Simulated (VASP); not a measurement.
# BW under strain, part 3 of 4

How does the pressure of BW answer to a change of volume? The bands are shown for each cell. All runs use LDA. Left out of this account: 1 further run (fields: a reference on another mesh). The start is a computed cell from the Materials Project.

VASP 6.6.1; LDA; plane waves and PAW (B, W).

Still holding for the runs below: Spin-orbit coupling is off here; with elements this heavy it splits and shifts levels by tenths of an eV or more.

So far, pressure (GPa): step 2 (bands, cell as listed) -9.89; step 3 (cell volume +4.0 %) -22.2; step 4 (cell volume +8.0 %) -32.1.

**5. Bands, sheared, principal strains -2.4, -0.6, +3.1 %**

The cell is sheared at fixed volume, which lowers its symmetry.

File INCAR:

```
SYSTEM = BW
PREC = Accurate
ENCUT = 420
EDIFF = 1E-06
NELM = 100
ISMEAR = -1
SIGMA = 0.05
LREAL = .FALSE.
ALGO = Normal
GGA = CA
NBANDS = 23
LASPH = .TRUE.
LORBIT = 11
LWAVE = .FALSE.
LCHARG = .FALSE.
KPAR = 4
```

File POSCAR:

```
BW
1.0
    1.5419940000     -4.3515280000     -0.0425030000
    1.5500040000      4.3545130000      0.0622300000
    0.0193100000      0.0382170000      3.0842320000
B W
2 2
Direct
    0.5610218400      0.4389781600      0.2500000000
    0.4389781600      0.5610218400      0.7500000000
    0.8553852300      0.1446147700      0.2500000000
    0.1446147700      0.8553852300      0.7500000000
```

File KPOINTS:

```
Automatic mesh
0
Gamma
10 10 10
0 0 0
```

File KPOINTS_OPT:

```
Line mode
16
Line-mode
Reciprocal
  0.00000000   0.00000000   0.50000000 X
  0.00000000   0.00000000   0.00000000 GAMMA

  0.00000000   0.00000000   0.00000000 GAMMA
  0.00000000   0.50000000   0.00000000 Y

  0.00000000   0.50000000   0.50000000 L
  0.00000000   0.00000000   0.00000000 GAMMA

  0.00000000   0.00000000   0.00000000 GAMMA
 -0.50000000   0.00000000   0.00000000 Z

 -0.50000000   0.00000000   0.50000000 N
  0.00000000   0.00000000   0.00000000 GAMMA

  0.00000000   0.00000000   0.00000000 GAMMA
 -0.50000000   0.50000000   0.00000000 M

 -0.50000000   0.50000000   0.50000000 R
  0.00000000   0.00000000   0.00000000 GAMMA
```

Potentials, in the order of the species: B and W (LDA family, release 64).

Run with:

```console
> mpirun -np 4 vasp_std
```

Output:

```text
[... set-up lines as in an earlier step ...]
 entering main loop
       N       E                     dE             d eps       ncg     rms          rms(c)
DAV:   1     0.230195551881E+02    0.23020E+02   -0.68227E+03 23192   0.596E+02
DAV:   2    -0.469883879130E+02   -0.70008E+02   -0.65444E+02 28110   0.163E+02
DAV:   3    -0.490983425802E+02   -0.21100E+01   -0.20847E+01 28254   0.239E+01
DAV:   4    -0.491045714125E+02   -0.62288E-02   -0.62269E-02 25902   0.143E+00
DAV:   5    -0.491045904308E+02   -0.19018E-04   -0.19017E-04 28483   0.745E-02    0.409E+01
DAV:   6    -0.451024897966E+02    0.40021E+01   -0.44398E+00 27656   0.144E+01    0.136E+01
DAV:   7    -0.449457199584E+02    0.15677E+00   -0.96995E-01 25411   0.495E+00    0.755E+00
DAV:   8    -0.448955555857E+02    0.50164E-01   -0.55999E-02 27524   0.126E+00    0.231E-01
DAV:   9    -0.448928701880E+02    0.26854E-02   -0.87081E-03 25592   0.473E-01    0.504E-01
DAV:  10    -0.448925685660E+02    0.30162E-03   -0.57012E-04 28647   0.124E-01    0.147E-01
DAV:  11    -0.448925613552E+02    0.72108E-05   -0.38094E-05 26425   0.315E-02    0.124E-02
DAV:  12    -0.448925599718E+02    0.13834E-05   -0.73196E-06 27517   0.125E-02    0.225E-03
DAV:  13    -0.448925599715E+02    0.27057E-09   -0.18384E-07 15351   0.245E-03
   1 F= -.44892560E+02 E0= -.44886942E+02  d E =-.112358E-01
 Start KPOINTS_OPT (optional k-point list driver)
k-point batch [1-112\112]
       N       E                     dE             ncg
DAV:   1     0.268729205654E+05   -0.17369E+05     5152
DAV:   2     0.190486086787E+05   -0.78243E+04     6373
DAV:   3     0.188013659623E+05   -0.24724E+03     6119
DAV:   4     0.188005342376E+05   -0.83172E+00     5845
DAV:   5     0.188005303753E+05   -0.38623E-02     6084
DAV:   6     0.188005303460E+05   -0.29288E-04     5699
DAV:   7     0.188005303456E+05   -0.37978E-06     5215
```

Run time: 40 s. Hardware: 4 MPI ranks of Intel Xeon 6975P-C (Granite Rapids), shared host; peak memory 2.2 GiB.

From OUTCAR (step 5):

```text
   k-points           NKPTS =    504   k-points in BZ     NKDIM =    504   number of bands    NBANDS=     23

   ENCUT  =  420.0 eV  30.87 Ry    5.56 a.u.   7.71  7.72  5.15*2*pi/ulx,y,z

   NELECT =      18.0000    total number of electrons

 E-fermi :   9.3444

 k-point     1 :       0.0000    0.0000    0.0000
  band No.  band energies     occupation
    ...
      5       4.7552      2.00000
      6       5.0300      2.00000
      7       6.3391      2.00000
      8       8.3302      2.00000
      9       8.9719      1.99884
     10       9.5328      0.04519
     11      10.2768      0.00000
     12      10.6419      0.00000
     13      11.4196      0.00000
     14      13.2081      0.00000
    ...

  Total       -0.6272507     -4.2267836     -2.4804509     -0.0658001     -1.1824353     -0.8866745
  in kB      -24.2134793   -163.1646418    -95.7517406     -2.5400537    -45.6450224    -34.2279019
  external PRESSURE =     -94.3766206 kB  Pullay stress =       0.0000000 kB

 POSITION                                       TOTAL-FORCE (eV/Angst)
 -----------------------------------------------------------------------------------
      1.55034     -0.52021      0.77453         0.005208      0.187117     -0.097951
      1.56097      0.56141      2.32943        -0.005208     -0.187117      0.097951
      1.54798     -3.08295      0.74370         0.002570     -0.017250     -0.054907
      1.56333      3.12415      2.36026        -0.002570      0.017250      0.054907
 -----------------------------------------------------------------------------------
    total drift:                                0.000000     -0.000000      0.000000

  FREE ENERGIE OF THE ION-ELECTRON SYSTEM (eV)
  ---------------------------------------------------
  free  energy   TOTEN  =       -44.8925599715 eV

  energy  without entropy=      -44.8813242116  energy(sigma->0) =      -44.88694209

[... 1 part as in an earlier step ...]

[... 14 further parts left out ...]
```

The path and its labels are those of the sheared lattice, so a letter need not mean the same point as in the unstrained cell.

Numbers from this step:

| Quantity | Value |
| --- | --- |
| irreducible k points | 504 |
| symmetry operations | 2 |
| free energy (TOTEN) | -44.89 eV |
| energy at zero smearing | -44.89 eV |
| Fermi energy | 9.344 eV |
| pressure | -9.438 GPa |

The electronic bands at the labelled points (eV, zero at the Fermi level; # counts the bands kept):

| point | #5 | #6 | #7 | #8 | #9 | #10 | #11 | #12 |
| --- | --- | --- | --- | --- | --- | --- | --- | --- |
| X | -4.80 | -3.97 | -3.73 | 1.90 | 2.16 | 2.39 | 2.42 | 2.46 |
| 0.47 of the way | -4.00 | -3.86 | -3.16 | -0.04 | 1.21 | 1.24 | 1.28 | 2.14 |
| Γ | -4.31 | -3.01 | -1.01 | -0.37 | 0.19 | 0.93 | 1.30 | 2.08 |
| 0.47 of the way | -3.60 | -2.37 | -2.03 | -1.43 | -0.85 | 0.21 | 2.45 | 3.13 |
| Y | -4.32 | -3.09 | -2.55 | -0.96 | -0.10 | 1.28 | 1.97 | 2.76 |
| jump to L | -5.22 | -3.02 | -2.89 | 2.38 | 2.49 | 2.81 | 2.90 | 5.54 |
| 0.53 of the way | -4.32 | -3.71 | -3.25 | -0.34 | 0.59 | 1.47 | 2.26 | 3.77 |
| Γ | -4.31 | -3.01 | -1.01 | -0.37 | 0.19 | 0.93 | 1.30 | 2.08 |
| 0.53 of the way | -3.61 | -2.49 | -2.11 | -1.51 | -0.74 | 0.27 | 2.28 | 3.08 |
| Z | -4.31 | -3.12 | -2.54 | -0.95 | -0.08 | 1.28 | 1.96 | 2.77 |
| jump to N | -5.16 | -3.02 | -2.88 | 2.32 | 2.53 | 2.84 | 2.87 | 5.58 |
| 0.47 of the way | -4.48 | -3.84 | -3.43 | 0.00 | 0.81 | 1.78 | 2.35 | 4.09 |
| Γ | -4.31 | -3.01 | -1.01 | -0.37 | 0.19 | 0.93 | 1.30 | 2.08 |
| 0.53 of the way | -4.41 | -3.33 | -0.40 | -0.19 | -0.10 | 0.21 | 1.78 | 2.93 |
| M | -4.48 | -3.63 | -0.37 | -0.33 | 0.50 | 1.38 | 2.00 | 2.13 |
| jump to R | -3.67 | -3.48 | -3.34 | -0.94 | -0.92 | -0.19 | 0.05 | 2.36 |
| 0.53 of the way | -4.44 | -2.85 | -2.37 | -0.80 | -0.21 | 0.79 | 1.61 | 2.11 |
| Γ | -4.31 | -3.01 | -1.01 | -0.37 | 0.19 | 0.93 | 1.30 | 2.08 |

Of the projections kept (B, W), the largest for each band there; the rest of the weight can lie on other orbitals:

| point | #5 | #6 | #7 | #8 | #9 | #10 | #11 | #12 |
| --- | --- | --- | --- | --- | --- | --- | --- | --- |
| X | W 0.78 | W 0.80 | W 0.79 | W 0.99 | W 0.99 | W 0.81 | W 0.92 | W 0.91 |
| Γ | W 0.61 | W 0.99 | W 0.98 | W 0.72 | W 1.00 | W 0.96 | W 1.00 | W 0.83 |
| Y | W 0.78 | W 0.92 | W 0.92 | W 0.95 | W 0.94 | W 0.89 | W 0.91 | W 0.98 |
| L | W 0.68 | W 0.91 | W 0.90 | W 0.94 | W 0.96 | W 1.00 | W 1.00 | W 0.86 |
| Γ | W 0.61 | W 0.99 | W 0.98 | W 0.72 | W 1.00 | W 0.96 | W 1.00 | W 0.83 |
| Z | W 0.78 | W 0.92 | W 0.92 | W 0.95 | W 0.94 | W 0.89 | W 0.91 | W 0.97 |

Force by atom:

| atom | x (eV/Å) | y (eV/Å) | z (eV/Å) | size |
| --- | --- | --- | --- | --- |
| B1 | 0.005 | 0.187 | -0.098 | 0.211 |
| B2 | -0.005 | -0.187 | 0.098 | 0.211 |
| W3 | 0.003 | -0.017 | -0.055 | 0.058 |
| W4 | -0.003 | 0.017 | 0.055 | 0.058 |

 The pressure is -9.44 GPa, and the symmetry operations fall from 8 to 2.

**6. Bands, volume times 0.96**

The cell is compressed evenly, with fractional positions held.

INCAR is that of step 5.

File POSCAR:

```
BW
1.0
    1.5595398454     -4.1837962795      0.0000000000
    1.5595398454      4.1837962795      0.0000000000
    0.0000000000      0.0000000000      3.0532953384
B W
2 2
Direct
    0.5610218400      0.4389781600      0.2500000000
    0.4389781600      0.5610218400      0.7500000000
    0.8553852300      0.1446147700      0.2500000000
    0.1446147700      0.8553852300      0.7500000000
```

KPOINTS is that of step 5.

File KPOINTS_OPT:

```
Line mode
16
Line-mode
Reciprocal
  0.00000000   0.00000000   0.00000000 GAMMA
  0.28473697   0.28473697   0.00000000 X

  0.28473697   0.28473697   0.00000000 X
  0.00000000   0.50000000   0.00000000 S

  0.00000000   0.50000000   0.00000000 S
  0.00000000   0.50000000   0.50000000 R

  0.00000000   0.50000000   0.50000000 R
  0.28473697   0.28473697   0.50000000 A

  0.28473697   0.28473697   0.50000000 A
  0.00000000   0.00000000   0.50000000 Z

  0.00000000   0.00000000   0.50000000 Z
  0.00000000   0.00000000   0.00000000 GAMMA

  0.00000000   0.00000000   0.00000000 GAMMA
 -0.50000000   0.50000000   0.00000000 Y

 -0.50000000   0.50000000   0.00000000 Y
 -0.28473697   0.71526303   0.00000000 X1

 -0.28473697   0.71526303   0.00000000 X1
 -0.28473697   0.71526303   0.50000000 A1

 -0.28473697   0.71526303   0.50000000 A1
 -0.50000000   0.50000000   0.50000000 T

 -0.50000000   0.50000000   0.50000000 T
 -0.50000000   0.50000000   0.00000000 Y

  0.00000000   0.00000000   0.50000000 Z
 -0.50000000   0.50000000   0.50000000 T
```

Run with:

```console
> mpirun -np 4 vasp_std
```

Output:

```text
[... set-up lines as in an earlier step ...]
 entering main loop
       N       E                     dE             d eps       ncg     rms          rms(c)
DAV:   1     0.249710384562E+02    0.24971E+02   -0.68334E+03  8556   0.598E+02
DAV:   2    -0.471379961739E+02   -0.72109E+02   -0.67405E+02 10497   0.167E+02
DAV:   3    -0.493011523733E+02   -0.21632E+01   -0.21355E+01 10407   0.243E+01
DAV:   4    -0.493073126830E+02   -0.61603E-02   -0.61589E-02  9649   0.141E+00
DAV:   5    -0.493073310224E+02   -0.18339E-04   -0.18339E-04 10411   0.724E-02    0.439E+01
DAV:   6    -0.452048238700E+02    0.41025E+01   -0.44502E+00 10258   0.146E+01    0.150E+01
DAV:   7    -0.450374962685E+02    0.16733E+00   -0.94828E-01  9509   0.497E+00    0.808E+00
DAV:   8    -0.449841708459E+02    0.53325E-01   -0.52152E-02  9943   0.124E+00    0.389E-01
DAV:   9    -0.449814123994E+02    0.27584E-02   -0.84611E-03  9494   0.487E-01    0.529E-01
DAV:  10    -0.449811578862E+02    0.25451E-03   -0.50427E-04 10427   0.120E-01    0.180E-01
DAV:  11    -0.449811485044E+02    0.93818E-05   -0.40817E-05  9871   0.329E-02    0.152E-02
DAV:  12    -0.449811470442E+02    0.14602E-05   -0.72877E-06  9998   0.127E-02    0.236E-03
DAV:  13    -0.449811470333E+02    0.10912E-07   -0.19350E-07  5489   0.253E-03
   1 F= -.44981147E+02 E0= -.44974853E+02  d E =-.125875E-01
 Start KPOINTS_OPT (optional k-point list driver)
k-point batch [1-186\192]
       N       E                     dE             ncg
DAV:   1     0.278747322974E+05   -0.66465E+05     8556
DAV:   2     0.148022883405E+05   -0.13072E+05    10378
DAV:   3     0.144198571104E+05   -0.38243E+03    10564
DAV:   4     0.144186453705E+05   -0.12117E+01     9713
DAV:   5     0.144186395231E+05   -0.58474E-02    10700
DAV:   6     0.144186394768E+05   -0.46247E-04     9323
DAV:   7     0.144186394759E+05   -0.91833E-06     9003
k-point batch [187-192\192]
       N       E                     dE             ncg
DAV:   1     0.947534951545E+05   -0.29011E+04      276
DAV:   2     0.943120921596E+05   -0.44140E+03      332
DAV:   3     0.942998666392E+05   -0.12226E+02      346
DAV:   4     0.942998273289E+05   -0.39310E-01      312
DAV:   5     0.942998271601E+05   -0.16878E-03      369
DAV:   6     0.942998271590E+05   -0.11181E-05      341
DAV:   7     0.942998271589E+05   -0.86875E-08      313
```

Wall time 26 s (4 MPI ranks); peak memory 1.1 GiB.

Parts of OUTCAR (step 6):

```text
   ENCUT  =  420.0 eV  30.87 Ry    5.56 a.u.   7.46  7.46  5.10*2*pi/ulx,y,z

   NELECT =      18.0000    total number of electrons

 E-fermi :   9.8773

 k-point     1 :       0.0000    0.0000    0.0000
  band No.  band energies     occupation
    ...
      6       5.1456      2.00000
      7       6.9428      2.00000
      8       8.5167      2.00000
      9       9.1373      2.00000
     10       9.8536      1.23271
     11      11.0921      0.00000
     12      11.1001      0.00000
     13      12.2208      0.00000
     14      14.0432      0.00000
     15      14.2099      0.00000
    ...

  Total        1.4230816      1.4692399      1.1287521      0.0000000      0.0000000      0.0000000
  in kB       57.2235182     59.0795927     45.3882380      0.0000000      0.0000000      0.0000000
  external PRESSURE =      53.8971163 kB  Pullay stress =       0.0000000 kB

 POSITION                                       TOTAL-FORCE (eV/Angst)
 -----------------------------------------------------------------------------------
      1.55954     -0.51061      0.76332         0.000000      0.001136      0.000000
      1.55954      0.51061      2.28997         0.000000     -0.001136     -0.000000
      1.55954     -2.97372      0.76332         0.000000      0.195797     -0.000000
      1.55954      2.97372      2.28997         0.000000     -0.195797     -0.000000
 -----------------------------------------------------------------------------------
    total drift:                                0.000000     -0.000000     -0.000000

  FREE ENERGIE OF THE ION-ELECTRON SYSTEM (eV)
  ---------------------------------------------------
  free  energy   TOTEN  =       -44.9811470333 eV

  energy  without entropy=      -44.9685595219  energy(sigma->0) =      -44.97485328

[... 3 parts as in an earlier step ...]

[... 13 further parts left out ...]
```

This step gave:

```yaml
irreducible_k_points: 186
symmetry_operations: 8
free_energy_toten: -44.98 eV
energy_at_zero_smearing: -44.97 eV
fermi_energy: 9.877 eV
pressure: 5.390 GPa
```

Electronic bands along the path, in eV, zero at the Fermi level; # counts the bands kept:

| point | #5 | #6 | #7 | #8 | #9 | #10 | #11 | #12 |
| --- | --- | --- | --- | --- | --- | --- | --- | --- |
| Γ | -4.73 | -2.93 | -1.36 | -0.74 | -0.02 | 1.21 | 1.22 | 2.34 |
| 0.53 of the way | -2.83 | -2.69 | -2.28 | -2.24 | -0.57 | -0.05 | 2.05 | 3.80 |
| X | -4.14 | -2.61 | -2.60 | -1.61 | -0.73 | 1.46 | 2.45 | 2.54 |
| 0.47 of the way | -4.22 | -2.96 | -2.51 | -1.22 | -0.54 | 1.50 | 2.07 | 2.52 |
| S | -4.52 | -3.28 | -2.50 | -0.70 | -0.07 | 1.43 | 1.53 | 2.51 |
| 0.47 of the way | -5.11 | -3.97 | -3.49 | 0.25 | 1.43 | 1.79 | 2.59 | 3.63 |
| R | -5.36 | -3.20 | -3.20 | 2.33 | 2.33 | 2.90 | 2.90 | 5.97 |
| 0.47 of the way | -5.35 | -3.10 | -3.10 | 2.11 | 2.11 | 2.86 | 2.86 | 5.84 |
| A | -5.27 | -2.98 | -2.98 | 1.63 | 1.63 | 2.78 | 2.78 | 5.66 |
| 0.47 of the way | -5.35 | -4.25 | -4.25 | 2.57 | 2.57 | 2.75 | 2.75 | 4.75 |
| Z | -5.41 | -3.86 | -3.86 | 2.28 | 2.28 | 2.53 | 2.53 | 3.48 |
| 0.47 of the way | -4.17 | -4.13 | -3.71 | -0.24 | 1.21 | 1.44 | 1.72 | 2.47 |
| Γ | -4.73 | -2.93 | -1.36 | -0.74 | -0.02 | 1.21 | 1.22 | 2.34 |
| 0.47 of the way | -4.80 | -3.43 | -0.63 | -0.59 | -0.41 | 0.48 | 1.74 | 2.97 |
| Y | -4.89 | -3.80 | -0.71 | -0.22 | 0.89 | 1.03 | 2.16 | 2.22 |
| 0.47 of the way | -4.37 | -4.03 | -1.08 | -0.07 | 0.06 | 0.92 | 1.41 | 1.65 |
| X1 | -4.14 | -2.61 | -2.60 | -1.61 | -0.73 | 1.46 | 2.45 | 2.54 |
| 0.47 of the way | -4.95 | -3.82 | -3.53 | -0.74 | 1.60 | 1.67 | 2.47 | 4.23 |
| A1 | -5.27 | -2.98 | -2.98 | 1.63 | 1.63 | 2.78 | 2.78 | 5.66 |
| 0.53 of the way | -4.24 | -3.26 | -3.26 | -1.30 | -1.30 | 2.35 | 2.35 | 3.27 |
| T | -4.13 | -3.51 | -3.51 | -1.22 | -1.22 | 0.00 | 0.00 | 2.63 |
| 0.47 of the way | -4.35 | -3.03 | -1.87 | -1.44 | -0.74 | -0.31 | 1.29 | 2.55 |
| Y | -4.89 | -3.80 | -0.71 | -0.22 | 0.89 | 1.03 | 2.16 | 2.22 |
| jump to Z | -5.41 | -3.86 | -3.86 | 2.28 | 2.28 | 2.53 | 2.53 | 3.48 |
| 0.53 of the way | -4.85 | -3.93 | -3.93 | 0.25 | 0.25 | 1.51 | 1.51 | 2.58 |
| T | -4.13 | -3.51 | -3.51 | -1.22 | -1.22 | 0.00 | 0.00 | 2.63 |

Of the projections kept (B, W), the largest for each band there; the rest of the weight can lie on other orbitals:

| point | #5 | #6 | #7 | #8 | #9 | #10 | #11 | #12 |
| --- | --- | --- | --- | --- | --- | --- | --- | --- |
| Γ | W 0.58 | W 0.97 | W 0.96 | W 0.71 | W 1.00 | W 1.00 | W 0.97 | W 0.84 |
| X | W 0.73 | W 0.94 | W 0.91 | W 0.89 | W 0.94 | W 0.93 | W 0.98 | W 0.95 |
| S | W 0.78 | W 0.93 | W 0.91 | W 0.94 | W 0.94 | W 0.87 | W 0.92 | W 0.98 |
| R | W 0.69 | W 0.90 | W 0.90 | W 0.97 | W 0.97 | W 0.99 | W 0.99 | W 0.84 |
| A | W 0.77 | W 0.84 | W 0.84 | W 0.92 | W 0.92 | W 1.00 | W 1.00 | W 0.89 |
| Z | W 0.78 | W 0.79 | W 0.79 | W 0.99 | W 0.99 | W 0.92 | W 0.92 | W 0.78 |

Force by atom:

| atom | x (eV/Å) | y (eV/Å) | z (eV/Å) | size |
| --- | --- | --- | --- | --- |
| B1 | 0.000 | 0.001 | 0.000 | 0.001 |
| B2 | 0.000 | -0.001 | 0.000 | 0.001 |
| W3 | 0.000 | 0.196 | 0.000 | 0.196 |
| W4 | 0.000 | -0.196 | 0.000 | 0.196 |

 The pressure is 5.39 GPa.

For the pressure, step 2 gave -9.89 GPa; this run, with cell volume -4.0 %, gives 5.39 GPa.

(Part 3 of 4 ends here.)

[Lines on the potential files, build, host, timing and source positions are cut from VASP's logs without a mark.]

[Logs are printed without paths, hosts, clocks, repeated set-up lines and the standing remarks that a program may print on its own settings, such as how far it seeks lower states.]

[Hosts, paths, dates, database ids (printed as entryN), source tags and the programs' standing remarks are cut or masked in the printed files.]

[A measured line is paired with the nearest computed mode of its activity, which favours agreement.]

[In band tables of VASP the shares of atoms and orbitals are scaled to a sum of 1 inside the atoms' spheres.]
